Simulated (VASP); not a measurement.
Method: PBE GGA with D3 dispersion (Becke-Johnson damping), VASP's PBE PAW potentials (set 64) (plane waves; VASP).

The input files of a VASP run:

POSCAR:
```
MoS2 on Ir
1
    5.4732800000     0.0000000000     0.0000000000
   -2.7366400000     4.7400000000     0.0000000000
    0.0000000000     0.0000000000    27.7244750000
Ir Mo S
16 3 6
Direct
  0.9955440514   0.9991202628   0.2835084492
  0.3333330000   0.1666670000   0.3593039883
  0.1745293880   0.3368650920   0.4385690346
  0.0016068241   0.0168525389   0.5181554663
  0.0000000000   0.5000000000   0.2848144376
  0.3361340031   0.6739152601   0.3616130045
  0.1631349080   0.8376632961   0.4385690346
  0.0000000000   0.5000000000   0.5140295933
  0.5008797372   0.9964237887   0.2835084492
  0.8377802570   0.1638659969   0.3616130045
  0.6623367039   0.3254706120   0.4385690346
  0.4831474611   0.9847542852   0.5181554663
  0.5035762113   0.5044559486   0.2835084492
  0.8260847399   0.6622197430   0.3616130045
  0.6666670000   0.8333330000   0.4417243661
  0.5152457148   0.4983931759   0.5181554663
  0.6659319166   0.1655107811   0.6551495423
  0.9995788645   0.8340680834   0.6551495423
  0.3344892189   0.5004211355   0.6551495423
  0.6590543340   0.4998299922   0.7136470263
  0.6578688998   0.4995898800   0.5953153483
  0.0001700078   0.1592243417   0.7136470263
  0.0004101200   0.1582790198   0.5953153483
  0.3407756583   0.8409456660   0.7136470263
  0.3417209802   0.8421311002   0.5953153483
```

### INCAR
```
SYSTEM = MoS2 on Ir
PREC = Normal
ENCUT = 350
EDIFF = 1E-5
NELM = 100
ALGO = Normal
LREAL = Auto
LASPH = .TRUE.
ISMEAR = 1
SIGMA = 0.1
GGA = PE
IVDW = 12
LMAXMIX = 6
LWAVE = .TRUE.
LCHARG = .FALSE.
NELMIN = 4
LDIPOL = .TRUE.
IDIPOL = 3
DIPOL = 0.5 0.5 0.5
SYMPREC = 1E-4
IBRION = 2
ISIF = 2
NSW = 120
EDIFFG = -0.03
```

File KPOINTS:
```
Automatic mesh
0
Gamma
5 5 1
0 0 0
```

POTCAR, in this order: Ir Mo S (PBE.64 set). Program: vasp_std.

Output of the run:

**OUTCAR**
```
 ion  position               nearest neighbor table
   1  0.996  0.999  0.284-   2 2.64  10 2.65  14 2.69   9 2.70  13 2.70   5 2.73   5 2.74   9 2.77
                            13 2.77
   2  0.333  0.167  0.359-   1 2.64  13 2.64   9 2.64   3 2.69   7 2.69  11 2.69  10 2.71   6 2.71
                            14 2.71  10 2.77  14 2.77   6 2.77
   3  0.175  0.337  0.439-   8 2.63  10 2.66   6 2.67   4 2.68   2 2.69  11 2.70   7 2.70  15 2.71
                            16 2.73  15 2.77  11 2.77   7 2.77
   4  0.002  0.017  0.518-  23 2.28  15 2.65   8 2.65   3 2.68  12 2.73  16 2.73   7 2.73  12 2.75
                            16 2.75   8 2.83
   5  0.000  0.500  0.285-   6 2.66  10 2.66  14 2.66  13 2.73   9 2.73   1 2.73  13 2.74   1 2.74
                             9 2.74
   6  0.336  0.674  0.362-   9 2.65   5 2.66   7 2.66   3 2.67  13 2.69   2 2.71  14 2.71  10 2.71
                            15 2.72  14 2.76  10 2.76   2 2.77
   7  0.163  0.838  0.439-   8 2.63   6 2.66  14 2.67  12 2.68   2 2.69  11 2.70   3 2.70  15 2.71
                             4 2.73  15 2.77   3 2.77  11 2.77
   8  0.000  0.500  0.514-  11 2.63   7 2.63   3 2.63  16 2.65   4 2.65  12 2.65  16 2.83  12 2.83
                             4 2.83  21 2.93  23 2.93  25 2.93
   9  0.501  0.996  0.284-   2 2.64   6 2.65  10 2.69   1 2.70  13 2.70   5 2.73   5 2.74   1 2.77
                            13 2.77
  10  0.838  0.164  0.362-   1 2.65   5 2.66   3 2.66  11 2.67   9 2.69   2 2.71   6 2.71  14 2.71
                            15 2.72  14 2.76   6 2.76   2 2.77
  11  0.662  0.325  0.439-   8 2.63  14 2.66  10 2.67  16 2.68   2 2.69   3 2.70   7 2.70  15 2.71
                            12 2.73  15 2.77   3 2.77   7 2.77
  12  0.483  0.985  0.518-  25 2.28  15 2.65   8 2.65   7 2.68   4 2.73  16 2.73  11 2.73   4 2.75
                            16 2.75   8 2.83
  13  0.504  0.504  0.284-   2 2.64  14 2.65   6 2.69   9 2.70   1 2.70   5 2.73   5 2.74   1 2.77
                             9 2.77
  14  0.826  0.662  0.362-  13 2.65   5 2.66  11 2.66   7 2.67   1 2.69   2 2.71   6 2.71  10 2.71
                            15 2.72   6 2.76  10 2.76   2 2.77
  15  0.667  0.833  0.442-  16 2.65   4 2.65  12 2.65   7 2.71  11 2.71   3 2.71  14 2.72  10 2.72
                             6 2.72   7 2.77   3 2.77  11 2.77
  16  0.515  0.498  0.518-  21 2.28  15 2.65   8 2.65  11 2.68   4 2.73  12 2.73   3 2.73  12 2.75
                             4 2.75   8 2.83
  17  0.666  0.166  0.655-  24 2.41  25 2.43  22 2.46  20 2.46  23 2.49  21 2.49  18 3.15  19 3.15
                            18 3.16  19 3.16  19 3.17  18 3.17
  18  1.000  0.834  0.655-  22 2.41  23 2.43  20 2.46  24 2.46  21 2.49  25 2.49  17 3.15  19 3.15
                            17 3.16  19 3.16  19 3.17  17 3.17
  19  0.334  0.500  0.655-  20 2.41  21 2.43  24 2.46  22 2.46  25 2.49  23 2.49  18 3.15  17 3.15
                            17 3.16  18 3.16  18 3.17  17 3.17
  20  0.659  0.500  0.714-  19 2.41  18 2.46  17 2.46
  21  0.658  0.500  0.595-  16 2.28  19 2.43  18 2.49  17 2.49   8 2.93
  22  0.000  0.159  0.714-  18 2.41  17 2.46  19 2.46
  23  0.000  0.158  0.595-   4 2.28  18 2.43  17 2.49  19 2.49   8 2.93
  24  0.341  0.841  0.714-  17 2.41  19 2.46  18 2.46
  25  0.342  0.842  0.595-  12 2.28  17 2.43  19 2.49  18 2.49   8 2.93
  LATTYP: Found a hexagonal cell.
 ALAT       =     5.4732800000
 C/A-ratio  =     5.0654223793
 Subroutine PRICEL returns:
 Original cell was already a primitive cell.
 Subroutine GETGRP returns: Found  3 space group operations
The static configuration has the point symmetry C_1 .
 The point group associated with its full space group is C_3 .
The dynamic configuration has the point symmetry C_1 .
 Subroutine INISYM returns: Found  3 space group operations
 Subroutine IBZKPT returns following result:
 Found      5 irreducible k-points:

 Following reciprocal coordinates:
            Coordinates               Weight
  0.000000  0.000000  0.000000      1.000000
  0.200000  0.000000  0.000000      6.000000
  0.400000  0.000000  0.000000      6.000000
  0.200000  0.200000  0.000000      6.000000
  0.400000  0.200000  0.000000      6.000000
   k-points           NKPTS =      5   k-points in BZ     NKDIM =      5   number of bands    NBANDS=    118
   number of dos      NEDOS =    301   number of ions     NIONS =     25
   total plane-waves  NPLWV = 100352
   dimension x,y,z NGX =    28 NGY =   28 NGZ =  128
   dimension x,y,z NGXF=    56 NGYF=   56 NGZF=  256
   ions per type =              16   3   6
   PREC   = normal    normal or accurate (medium, high low for compatibility)
   ISTART =      0    job   : 0-new  1-cont  2-samecut
   ICHARG =      2    charge: 1-file 2-atom 10-const
   ISPIN  =      1    spin polarized calculation?
...
```

OSZICAR:
```
...
DAV:   9    -0.200154106792E+03   -0.30147E-04   -0.46285E-04  1992   0.123E-01    0.888E-02
DAV:  10    -0.200154039040E+03    0.67752E-04   -0.21414E-04  1664   0.835E-02    0.432E-02
DAV:  11    -0.200154024602E+03    0.14438E-04   -0.25450E-05   912   0.307E-02    0.240E-02
DAV:  12    -0.200154023288E+03    0.13145E-05   -0.12201E-05   728   0.148E-02
   7 F= -.21374834E+03 E0= -.21375077E+03  d E =-.259956E-01
       N       E                     dE             d eps       ncg     rms          rms(c)
DAV:   1    -0.200170684121E+03   -0.16660E-01   -0.25861E+00  1180   0.381E+00    0.443E-01
DAV:   2    -0.200181129737E+03   -0.10446E-01   -0.57797E-02  1768   0.103E+00    0.839E-01
DAV:   3    -0.200189970620E+03   -0.88409E-02   -0.99166E-02  2000   0.179E+00    0.115E+00
DAV:   4    -0.200175743735E+03    0.14227E-01   -0.54128E-02  2136   0.143E+00    0.449E-01
DAV:   5    -0.200173315337E+03    0.24284E-02   -0.51630E-03  2066   0.477E-01    0.170E-01
DAV:   6    -0.200174915902E+03   -0.16006E-02   -0.43367E-03  1920   0.370E-01    0.339E-01
DAV:   7    -0.200173399944E+03    0.15160E-02   -0.37113E-03  1922   0.366E-01    0.121E-01
DAV:   8    -0.200173295702E+03    0.10424E-03   -0.86099E-04  1904   0.141E-01    0.413E-02
DAV:   9    -0.200173276482E+03    0.19221E-04   -0.12956E-04  1578   0.661E-02    0.218E-02
DAV:  10    -0.200173273331E+03    0.31503E-05   -0.17833E-05   848   0.229E-02
   8 F= -.21375409E+03 E0= -.21375635E+03  d E =-.574453E-02
       N       E                     dE             d eps       ncg     rms          rms(c)
DAV:   1    -0.200174652404E+03   -0.13759E-02   -0.26167E-02  1192   0.383E-01    0.509E-02
DAV:   2    -0.200175505638E+03   -0.85323E-03   -0.23330E-03  2104   0.276E-01    0.246E-01
DAV:   3    -0.200174700335E+03    0.80530E-03   -0.23251E-03  2008   0.280E-01    0.570E-02
DAV:   4    -0.200174712418E+03   -0.12082E-04   -0.24955E-04  1832   0.836E-02    0.536E-02
DAV:   5    -0.200174684265E+03    0.28152E-04   -0.88174E-05  1552   0.612E-02    0.341E-02
DAV:   6    -0.200174680987E+03    0.32781E-05   -0.11488E-05   768   0.214E-02
   9 F= -.21375414E+03 E0= -.21375641E+03  d E =-.579339E-02
       N       E                     dE             d eps       ncg     rms          rms(c)
DAV:   1    -0.200188955827E+03   -0.14272E-01   -0.17349E+00  1188   0.315E+00    0.559E-01
DAV:   2    -0.200202316899E+03   -0.13361E-01   -0.67296E-02  1784   0.119E+00    0.837E-01
DAV:   3    -0.200228523894E+03   -0.26207E-01   -0.19133E-01  2016   0.247E+00    0.178E+00
DAV:   4    -0.200195267171E+03    0.33257E-01   -0.44274E-02  2082   0.117E+00    0.482E-01
DAV:   5    -0.200192664467E+03    0.26027E-02   -0.59032E-03  2152   0.422E-01    0.181E-01
DAV:   6    -0.200192744754E+03   -0.80287E-04   -0.21401E-03  1792   0.223E-01    0.147E-01
DAV:   7    -0.200192745908E+03   -0.11541E-05   -0.21897E-03  1804   0.304E-01    0.139E-01
DAV:   8    -0.200192652502E+03    0.93406E-04   -0.53209E-04  1960   0.142E-01    0.111E-01
DAV:   9    -0.200192636325E+03    0.16177E-04   -0.17602E-04  1776   0.714E-02    0.889E-02
DAV:  10    -0.200192569847E+03    0.66479E-04   -0.10151E-04  1248   0.664E-02    0.418E-02
DAV:  11    -0.200192556115E+03    0.13732E-04   -0.50941E-05  1008   0.370E-02    0.146E-02
DAV:  12    -0.200192556043E+03    0.72028E-07   -0.19274E-05   736   0.214E-02
  10 F= -.21375984E+03 E0= -.21376202E+03  d E =-.570765E-02
       N       E                     dE             d eps       ncg     rms          rms(c)
DAV:   1    -0.200205033261E+03   -0.12477E-01   -0.30469E+00  1180   0.417E+00    0.742E-01
DAV:   2    -0.200233808074E+03   -0.28775E-01   -0.13174E-01  1808   0.172E+00    0.127E+00
DAV:   3    -0.200258099100E+03   -0.24291E-01   -0.32052E-01  2008   0.314E+00    0.206E+00
DAV:   4    -0.200217270639E+03    0.40828E-01   -0.50672E-02  2058   0.123E+00    0.692E-01
DAV:   5    -0.200211676754E+03    0.55939E-02   -0.10960E-02  2184   0.586E-01    0.252E-01
DAV:   6    -0.200211574624E+03    0.10213E-03   -0.33673E-03  1728   0.252E-01    0.176E-01
DAV:   7    -0.200211798072E+03   -0.22345E-03   -0.24722E-03  1818   0.332E-01    0.191E-01
DAV:   8    -0.200211563824E+03    0.23425E-03   -0.10934E-03  2064   0.214E-01    0.128E-01
DAV:   9    -0.200211607189E+03   -0.43365E-04   -0.35417E-04  1940   0.117E-01    0.124E-01
DAV:  10    -0.200211486137E+03    0.12105E-03   -0.27976E-04  1784   0.103E-01    0.612E-02
DAV:  11    -0.200211458805E+03    0.27332E-04   -0.92136E-05  1272   0.504E-02    0.238E-02
DAV:  12    -0.200211455515E+03    0.32892E-05   -0.27598E-05   848   0.274E-02
  11 F= -.21376265E+03 E0= -.21376470E+03  d E =-.850964E-02
       N       E                     dE             d eps       ncg     rms          rms(c)
DAV:   1    -0.200222272480E+03   -0.10814E-01   -0.27439E+00  1180   0.399E+00    0.515E-01
DAV:   2    -0.200231713809E+03   -0.94413E-02   -0.65476E-02  1744   0.977E-01    0.811E-01
DAV:   3    -0.200258642161E+03   -0.26928E-01   -0.13853E-01  1960   0.220E+00    0.149E+00
DAV:   4    -0.200233080850E+03    0.25561E-01   -0.15567E-01  2120   0.210E+00    0.820E-01
DAV:   5    -0.200230218198E+03    0.28627E-02   -0.52197E-03  1840   0.310E-01    0.627E-01
DAV:   6    -0.200227311613E+03    0.29066E-02   -0.28275E-03  2144   0.332E-01    0.342E-01
DAV:   7    -0.200227310479E+03    0.11347E-05   -0.22904E-03  2008   0.263E-01    0.265E-01
DAV:   8    -0.200226486844E+03    0.82363E-03   -0.20125E-03  2044   0.274E-01    0.664E-02
DAV:   9    -0.200226502522E+03   -0.15678E-04   -0.52149E-04  1808   0.104E-01    0.641E-02
DAV:  10    -0.200226486003E+03    0.16520E-04   -0.10476E-04  1532   0.650E-02    0.528E-02
DAV:  11    -0.200226480855E+03    0.51479E-05   -0.16272E-05   752   0.233E-02
  12 F= -.21376708E+03 E0= -.21376908E+03  d E =-.443680E-02
       N       E                     dE             d eps       ncg     rms          rms(c)
DAV:   1    -0.200229534065E+03   -0.30481E-02   -0.24914E-01  1180   0.120E+00    0.158E-01
DAV:   2    -0.200231063258E+03   -0.15292E-02   -0.71067E-03  1784   0.367E-01    0.343E-01
DAV:   3    -0.200231581159E+03   -0.51790E-03   -0.12833E-02  1864   0.685E-01    0.335E-01
DAV:   4    -0.200230308314E+03    0.12728E-02   -0.76941E-03  2088   0.492E-01    0.206E-01
DAV:   5    -0.200230232361E+03    0.75953E-04   -0.34796E-04  1856   0.902E-02    0.185E-01
DAV:   6    -0.200230019014E+03    0.21335E-03   -0.18557E-04  1344   0.928E-02    0.119E-01
DAV:   7    -0.200230031581E+03   -0.12567E-04   -0.15366E-04  1648   0.737E-02    0.102E-01
DAV:   8    -0.200229919151E+03    0.11243E-03   -0.17734E-04  1210   0.819E-02    0.275E-02
DAV:   9    -0.200229916134E+03    0.30169E-05   -0.70207E-05  1328   0.338E-02
  13 F= -.21376734E+03 E0= -.21376933E+03  d E =-.469109E-02
       N       E                     dE             d eps       ncg     rms          rms(c)
DAV:   1    -0.200233915923E+03   -0.39968E-02   -0.72662E-01  1180   0.202E+00    0.302E-01
DAV:   2    -0.200238810636E+03   -0.48947E-02   -0.24918E-02  1776   0.744E-01    0.529E-01
DAV:   3    -0.200244673299E+03   -0.58627E-02   -0.55512E-02  2024   0.136E+00    0.901E-01
DAV:   4    -0.200235478193E+03    0.91951E-02   -0.15993E-02  2104   0.729E-01    0.183E-01
DAV:   5    -0.200235248082E+03    0.23011E-03   -0.11182E-03  1968   0.177E-01    0.125E-01
DAV:   6    -0.200235242258E+03    0.58236E-05   -0.64453E-04  1840   0.148E-01    0.106E-01
DAV:   7    -0.200235157163E+03    0.85095E-04   -0.37525E-04  1752   0.129E-01    0.466E-02
DAV:   8    -0.200235221558E+03   -0.64395E-04   -0.40186E-04  1810   0.130E-01    0.801E-02
DAV:   9    -0.200235170459E+03    0.51099E-04   -0.11526E-04  1608   0.615E-02    0.523E-02
DAV:  10    -0.200235147609E+03    0.22850E-04   -0.25421E-05   872   0.284E-02    0.269E-02
DAV:  11    -0.200235143578E+03    0.40311E-05   -0.12186E-05   728   0.157E-02
  14 F= -.21376838E+03 E0= -.21377034E+03  d E =-.104636E-02
```

File OUTCAR:
```
------------------------ aborting loop because EDIFF is reached ----------------------------------------
 Edisp (eV)  -13.53324
  FORCE on cell =-STRESS in cart. coord.  units (eV):
  Direction    XX          YY          ZZ          XY          YZ          ZX
  --------------------------------------------------------------------------------------
  Total     -16.56976   -16.56976    -0.32114     0.00000     0.00000    -0.00000
  in kB     -36.90944   -36.90945    -0.71534     0.00000     0.00000    -0.00000
  external pressure =      -24.84 kB  Pullay stress =        0.00 kB
  volume of cell :      719.27
      direct lattice vectors                 reciprocal lattice vectors
     5.473280000  0.000000000  0.000000000     0.182705800  0.105485232  0.000000000
    -2.736640000  4.740000000  0.000000000     0.000000000  0.210970464  0.000000000
     0.000000000  0.000000000 27.724475000     0.000000000  0.000000000  0.036069213
 POSITION                                       TOTAL-FORCE (eV/Angst)
 -----------------------------------------------------------------------------------
      5.47079      0.00392      7.78910        -0.007871     -0.003502     -0.007908
      1.36832      0.79000      9.96843         0.000000     -0.000000     -0.008984
      0.02260      1.61012     12.15006         0.008628     -0.008164      0.005662
     -0.03851      0.06709     14.37693         0.009685      0.017501     -0.001270
     -1.36832      2.37000      7.79529         0.000000     -0.000000     -0.029476
     -0.00271      3.16832      9.96620        -0.003998      0.001271      0.007376
     -1.40570      3.95450     12.15006         0.002757      0.011554      0.005662
     -1.36832      2.37000     14.29358         0.000000     -0.000000     -0.012804
     -0.00215      4.73588      7.78910         0.006968     -0.005066     -0.007908
      4.11352      0.78819      9.96620         0.003100      0.002827      0.007376
      2.75143      1.54537     12.15006        -0.011384     -0.003390      0.005662
     -0.03884      4.67311     14.37693        -0.019999     -0.000363     -0.001270
      1.37296      2.37020      7.78910         0.000903      0.008568     -0.007908
      2.73079      3.15350      9.96620         0.000898     -0.004098      0.007376
      1.36832      3.95000     12.15460         0.000000     -0.000000      0.022089
      1.44567      2.36981     14.37693         0.010314     -0.017138     -0.001270
      3.19680      0.79567     18.21858        -0.013825     -0.020911      0.002945
      3.19564      3.94366     18.21858        -0.011197      0.022428      0.002945
      0.44917      2.37067     18.21858         0.025022     -0.001517      0.002945
      2.27265      2.37095     19.78251        -0.005537     -0.002562     -0.001452
      2.24094      2.36904     16.62883        -0.025251     -0.000500      0.004372
      5.02029      0.78270     19.78251         0.004988     -0.003514     -0.001452
     -0.43548      0.75619     16.62883         0.013059     -0.021618      0.004372
     -0.45134      3.95635     19.78251         0.000549      0.006076     -0.001452
     -0.43714      3.98477     16.62883         0.012192      0.022118      0.004372
 -----------------------------------------------------------------------------------
    total drift:                                0.000008      0.000014      0.031149
  FREE ENERGIE OF THE ION-ELECTRON SYSTEM (eV)
  ---------------------------------------------------
  free  energy   TOTEN  =      -213.7683843550 eV

  energy  without entropy=     -213.7742652092  energy(sigma->0) =     -213.77034464

 reached required accuracy - stopping structural energy minimisation
```
(Selected blocks of OUTCAR.)

CONTCAR:
```
MoS2 on Ir
   1.00000000000000
     5.4732799999999999    0.0000000000000000    0.0000000000000000
    -2.7366400000000000    4.7400000000000002    0.0000000000000000
     0.0000000000000000    0.0000000000000000   27.7244750000000018
  Ir              Mo              S
    16     3     6
Direct
     0.9999584104670214    0.0008266853372779    0.2809466811579099
     0.3333330000000032    0.1666669999999968    0.3595534411592867
     0.1739728178625677    0.3396884144830420    0.4382432313618756
     0.0000407989594372    0.0141531828095922    0.5185646327044633
     0.0000000000000000    0.5000000000000000    0.2811699592488782
     0.3337157614903413    0.6684223337052944    0.3594730252990396
     0.1603115855169580    0.8342834034795158    0.4382432313618756
     0.0000000000000000    0.5000000000000000    0.5155581004150434
     0.4991733146627221    0.9991317252297383    0.2809466811579099
     0.8347055722149483    0.1662842385096587    0.3594730252990396
     0.6657165965204842    0.3260271821374323    0.4382432313618756
     0.4858468171904078    0.9858876161498377    0.5185646327044633
     0.5008682747702617    0.5000415895329785    0.2809466811579099
     0.8315776662947056    0.6652944277850517    0.3594730252990396
     0.6666669999999968    0.8333330000000032    0.4384070137670348
     0.5141123838501623    0.4999592010405629    0.5185646327044633
     0.6680051076818826    0.1678638167443662    0.6571298808154091
     0.9998587090624906    0.8319948923181174    0.6571298808154091
     0.3321361832556338    0.5001412909375094    0.6571298808154091
     0.6653261812664515    0.5002001699408769    0.7135394121275712
     0.6593318321438887    0.4997970976869539    0.5997889649369862
     0.9997998300591232    0.1651260112255801    0.7135394121275712
     0.0002029023130461    0.1595347344569348    0.5997889649369862
     0.3348739887744200    0.8346738187335485    0.7135394121275712
     0.3404652655430651    0.8406681678561113    0.5997889649369862
```

### OUTCAR
```
 val. band max:        2.2196468940   @ k =   0.4000   0.2000   0.0000

 cond. band min:       2.2905405722   @ k =   0.2000   0.2000   0.0000


 Fermi energy:         2.2689001414

 k-point     1 :       0.0000    0.0000    0.0000
  band No.  band energies     occupation
      1     -13.4995      2.00000
      2     -12.1169      2.00000
      3     -11.5612      2.00000
      4     -11.5612      2.00000
      5     -10.7425      2.00000
      6     -10.7425      2.00000
      7      -8.2539      2.00000
      8      -6.8506      2.00000
      9      -5.8292      2.00000
     10      -5.4271      2.00000
     11      -5.4133      2.00000
     12      -5.4133      2.00000
     13      -5.4009      2.00000
     14      -5.2875      2.00000
     15      -5.2875      2.00000
     16      -5.2668      2.00000
     17      -4.9114      2.00000
     18      -4.8087      2.00000
     19      -4.8087      2.00000
     20      -4.8018      2.00000
     21      -4.6788      2.00000
     22      -4.5707      2.00000
     23      -4.5071      2.00000
     24      -4.5071      2.00000
     25      -4.2546      2.00000
     26      -4.2546      2.00000
     27      -4.1355      2.00000
     28      -3.9818      2.00000
     29      -3.9818      2.00000
     30      -3.9727      2.00000
     31      -3.6605      2.00000
     32      -3.6604      2.00000
     33      -3.5215      2.00000
     34      -3.1412      2.00000
     35      -3.0575      2.00000
     36      -3.0457      2.00000
     37      -3.0457      2.00000
     38      -2.3252      2.00000
     39      -2.3252      2.00000
     40      -2.1209      2.00000
     41      -1.9375      2.00000
     42      -1.8024      2.00000
     43      -1.8024      2.00000
     44      -1.7181      2.00000
     45      -1.7181      2.00000
     46      -1.6726      2.00000
     47      -1.6598      2.00000
     48      -1.6329      2.00000
     49      -1.6329      2.00000
     50      -1.5369      2.00000
     51      -1.5369      2.00000
...
```

Unless said otherwise, spin-orbit coupling is left out, though it shifts the bands of the heavy elements here.

The stack is a metal. The "val. band max" and "cond. band min" in the output are only the levels next to the Fermi energy on this coarse k-mesh, not the edges of a gap.

The cell is a stack of two materials strained to fit one in-plane lattice. The run held the cell fixed and relaxed only the atoms, so a large in-plane stress remains at the end.
